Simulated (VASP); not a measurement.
Input:

```
CELL_PARAMETERS angstrom
      2.93271     0.00000     0.00000
      0.00000     4.14747     0.00000
      0.00000     0.00000    26.94161
ATOMIC_POSITIONS crystal
  Ag 0.00000 0.00000 0.30950
  Ag 0.50000 0.50000 0.36393
  Ag 0.00000 0.00000 0.41836
  Ag 0.50000 0.50000 0.47279
  Ag 0.00000 0.00000 0.52721
  Ag 0.50000 0.50000 0.58164
  Ag 0.00000 0.00000 0.63607
  Ag 0.50000 0.50000 0.69049
```

All values below come from PBE GGA, VASP's PBE PAW potentials (set 64) (plane waves; VASP). Run with PREC = Normal, EDIFF = 1E-5, 400 eV cut-off, 9×7×1 Γ-centred mesh, first-order Methfessel-Paxton smearing of 0.10 eV, potentials Ag.

The ions are relaxed. What does this cell relax into?

```
CELL_PARAMETERS angstrom
      2.93271     0.00000     0.00000
      0.00000     4.14747     0.00000
      0.00000     0.00000    26.94161
ATOMIC_POSITIONS crystal
  Ag 0.00000 0.00000 0.31174
  Ag 0.50000 0.50000 0.36159
  Ag 0.00000 0.00000 0.41847
  Ag 0.50000 0.50000 0.47224
  Ag 0.00000 0.00000 0.52776
  Ag 0.50000 0.50000 0.58153
  Ag 0.00000 0.00000 0.63841
  Ag 0.50000 0.50000 0.68826
```

How much energy does the relaxation gain?

The energy (σ→0) changes by -3.9 meV/atom, in 5 ionic steps.

The cell is a thin slab with vacuum, built from Ag (fcc): (110) face.
